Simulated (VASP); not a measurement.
These are r2SCAN meta-GGA, VASP's PBE PAW potentials (set 64) (plane waves; VASP) values and carry that method's errors.

The input files of a VASP run:

**INCAR**
```
SYSTEM = AlSb
PREC = Accurate
ENCUT = 400
EDIFF = 1E-6
NELM = 100
ALGO = Normal
LREAL = .FALSE.
LASPH = .TRUE.
ISMEAR = 0
SIGMA = 0.05
METAGGA = R2SCAN
LMIXTAU = .TRUE.
LMAXMIX = 4
LWAVE = .FALSE.
LCHARG = .FALSE.
IBRION = 2
ISIF = 3
NSW = 60
EDIFFG = -0.01
```

### POSCAR
```
AlSb
1
   -0.0000000000     3.0914156127     3.0914156127
    3.0914156127    -0.0000000000     3.0914156127
    3.0914156127     3.0914156127     0.0000000000
Al Sb
1 1
Direct
  0.0000000000   0.0000000000   0.0000000000
  0.2500000000   0.2500000000   0.2500000000
```

File KPOINTS:
```
kpoints
0
gamma
 7 7 7
```

POTCAR, in this order: Al Sb (PBE.64 set). Program: vasp_std.

Question: What will the output report for the number of irreducible k-points (NKPTS), number of bands (NBANDS), largest plane-wave count, number of space-group operations, FFT grid (NGX, NGY, NGZ)?

Answer: 
```json
{
  "number of irreducible k-points (NKPTS)": "20",
  "number of bands (NBANDS)": "8",
  "largest_plane_wave_count": "1086",
  "number_of_space_group_operations": "24",
  "FFT grid (NGX, NGY, NGZ)": "30 × 30 × 30"
}
```

The compound is AlSb in the zinc blende structure. It was relaxed first. The start is the result of an earlier pass.
